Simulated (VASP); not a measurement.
```
Sb
1.0
    2.16355    -6.01056     0.00000
    2.16355     6.01056     0.00000
    0.00000     0.00000     4.57014
Sb
4
Direct
  0.38100   0.61900   0.53613
  0.61900   0.38100   0.46387
  0.88100   0.11900   0.96387
  0.11900   0.88100   0.03613
```

Computed with PBEsol GGA, VASP's PBE PAW potentials (set 64) (plane waves; VASP). Settings: 530 eV cut-off, 7×7×6 Γ-centred mesh, first-order Methfessel-Paxton smearing of 0.10 eV, potentials Sb.

Without a dispersion term in the relaxation, distances and binding between the weakly bound layers, chains or molecules are unreliable, and so is what depends on them. Finite-difference elastic constants of metals are sensitive to mesh and smearing; shear constants can be off by tens of GPa.

Task: Give the elastic stiffness tensor with the ions relaxed (GPa, in the frame of the cell).

Result: 
```
      xx    yy    zz   yz    xz    xy
--  ----  ----  ----  ---  ----  ----
xx  90.7  11.5  37.9  0.0   0.0   0.0
yy  11.5  78.5   2.8  0.0   0.0   0.0
zz  37.9   2.8  58.6  0.0   0.0   0.0
yz   0.0   0.0   0.0  2.2   0.0   0.0
xz   0.0   0.0   0.0  0.0  46.0   0.0
xy   0.0   0.0   0.0  0.0   0.0  10.4
```

Task: Predict the Hill bulk modulus, Hill shear modulus, Young's modulus, Poisson's ratio.

Result: 
```yaml
hill_bulk_modulus: 354 kbar
hill_shear_modulus: 155 kbar
Young's modulus: 40.6 GPa
Poisson's ratio: 0.309
```

The structure was generated: Sb was put into the black-P type (Cmce), which need not be its known phase. It was relaxed first, which changed the volume by -20 %. The relaxed structure is a saddle point, not a minimum: it has an imaginary optical mode at Γ (about 40i cm⁻¹). The elastic constants are therefore those of a structure held in place by its symmetry, not of a stable phase.
